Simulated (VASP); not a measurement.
VASP runs on Ta$_{2}$N (space group P-3m1) share one base input (PBE GGA, plane waves, VASP's PBE PAW potentials (set 64)) and change the settings named in each case.

**INCAR**
```
SYSTEM = Ta2N
PREC = Accurate
ENCUT = 400
EDIFF = 1E-6
NELM = 100
ALGO = Normal
LREAL = .FALSE.
LASPH = .TRUE.
ISMEAR = 0
SIGMA = 0.05
GGA = PE
LMAXMIX = 6
LWAVE = .FALSE.
LCHARG = .FALSE.
ISIF = 2
```

File POSCAR:
```
Ta2N
1
    3.1063230000     0.0000000000     0.0000000000
   -1.5531610000     2.6901550000     0.0000000000
    0.0000000000     0.0000000000     4.8596130000
Ta N
2 1
Direct
  0.6666670000   0.3333330000   0.7452900000
  0.3333330000   0.6666670000   0.2547100000
  0.0000000000   0.0000000000   0.0000000000
```

File KPOINTS:
```
Automatic mesh
0
Gamma
12 12 7
0 0 0
```

POTCAR, in this order: Ta_pv N (PBE.64 set). Program: vasp_std.

| change | E (eV/atom) | P (GPa) | largest force (eV/Å) | −TS (eV) |
|---|---|---|---|---|
| base run | -11.4609 | -0.95 | 0.028 | -0.0013 |
| GGA = PS | -12.1573 | -8.85 | 0.295 | -0.0015 |
| GGA_COMPAT = .FALSE., LNONCOLLINEAR = .TRUE., LSORBIT = .TRUE., MAGMOM = 0.0 0.0 0.0 0.0 0.0 0.0 0.0 0.0 0.0, program vasp_ncl | -11.9212 | -0.62 | 0.027 | -0.0014 |
| KPOINTS 3×3×2 Γ-centred mesh | -11.2959 | 2.35 | 1.831 | -0.0038 |
| LDAU = .TRUE., LDAUJ = 0 0, LDAUL = 2 -1, LDAUTYPE = 2, LDAUU = 7.0 0 | -7.3659 | 19.91 | 0.948 | -0.0020 |
 Energies of different potentials or functionals have different zeros.

The structure comes from a computed database's Ta2N entry; how it stands against other phases isn't given here. The cell was not relaxed at this level. The electron count is odd and the run is not spin-polarised, which forces a metal.
